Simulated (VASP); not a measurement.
Ba2Hg, 3 atoms in the cell. The structure is trigonal, space group P-3m1 (No. 164). Conventional cell: a = 4.768 Å, b = 4.768 Å, c = 8.116 Å, α = 90.00°, β = 90.00°, γ = 120.00°. Around Ba (site symmetry 3m) lie 3 Hg at 3.47 Å. Hg (site symmetry -3m) has 6 Ba at 3.47 Å as nearest neighbours. The cell was built by a generator and needn't be a form met in nature.

```yaml
Program: VASP 6.6.1
Task: single point
Functional: PBE
Potentials_or_basis: VASP PAW PBE potentials, release 64 (Ba_sv, Hg)
Cutoff: 520 eV
k_mesh: 6 × 6 × 2
Occupations: gaussian, width 0.1 eV
Spin: no spin polarisation
Dipole_correction: no
Further_INCAR_settings: ALGO = Fast; EDIFF = 1e-07; NBANDS = 23
```

Potentials or basis: VASP PAW PBE potentials, release 64 (Ba_sv, Hg).

Command:

```bash
$ cat potpaw_PBE.64/Ba_sv/POTCAR potpaw_PBE.64/Hg/POTCAR > POTCAR
$ mpirun -np 1 vasp_std > vasp.out
```

Hardware: 1 thread of AMD EPYC 9R45 96-Core Processor (Zen 5), on a shared host.

Q: Estimate the wall time of this run.

A: It took 35 s on 1 thread of AMD EPYC 9R45 96-Core Processor (Zen 5) (shared host), peak memory 0.25 GiB. Counts: scf iterations 18, k points 14.
